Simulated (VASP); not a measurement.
OSZICAR of a VASP run on SiNi$_{3}$ (atoms displaced from the space group 221 structure):

File OSZICAR:
```
       N       E                     dE             d eps       ncg     rms          rms(c)
DAV:   1     0.153850683690E+03    0.15385E+03   -0.11073E+04  7256   0.143E+03
DAV:   2    -0.198401009363E+02   -0.17369E+03   -0.16672E+03  7229   0.311E+02
DAV:   3    -0.272430737794E+02   -0.74030E+01   -0.71543E+01  7986   0.837E+01
DAV:   4    -0.273990866004E+02   -0.15601E+00   -0.15544E+00  8305   0.107E+01
DAV:   5    -0.274043162981E+02   -0.52297E-02   -0.52282E-02  8538   0.192E+00    0.202E+01
DAV:   6    -0.268990529364E+02    0.50526E+00   -0.53008E+01  8109   0.114E+02    0.161E+01
DAV:   7    -0.237451022093E+02    0.31540E+01   -0.15132E+01  8046   0.619E+01    0.458E+00
DAV:   8    -0.237061838761E+02    0.38918E-01   -0.68617E-01  9582   0.117E+01    0.226E+00
DAV:   9    -0.236986747934E+02    0.75091E-02   -0.23374E-01  9349   0.171E+01    0.203E+00
DAV:  10    -0.236676245899E+02    0.31050E-01   -0.63874E-02  9463   0.861E+00    0.484E-01
DAV:  11    -0.236666176114E+02    0.10070E-02   -0.94645E-03  9647   0.133E+00    0.232E-01
DAV:  12    -0.236664097795E+02    0.20783E-03   -0.13391E-03  9626   0.118E+00    0.120E-01
DAV:  13    -0.236663753859E+02    0.34394E-04   -0.30267E-04 10569   0.536E-01    0.421E-02
DAV:  14    -0.236663596008E+02    0.15785E-04   -0.56028E-05  9143   0.179E-01    0.113E-02
DAV:  15    -0.236663585229E+02    0.10779E-05   -0.64144E-06  8244   0.390E-02    0.509E-03
DAV:  16    -0.236663580899E+02    0.43300E-06   -0.11303E-06  4328   0.178E-02
   1 F= -.23666358E+02 E0= -.23635687E+02  d E =-.613418E-01
```

Task: Which electronic solver shows in the log?

Result: It is blocked Davidson (ALGO = Normal, or the opening steps of other solvers). The INCAR had ALGO = Normal.

Task: How was spin treated?

Result: Without spin polarisation: there is no mag entry.

Task: Can the final energy be trusted as converged?

Result: The run converged. It stopped with EDIFF = 1E-6, NELM = 100 (PBE GGA, plane waves, VASP's PBE PAW potentials (set 64)).

The structure comes from a computed database's SiNi3 entry; how it stands against other phases isn't given here. The cell was not relaxed at this level, atoms are displaced from their ideal sites. The run is not spin-polarised, so no magnetic state was tried.
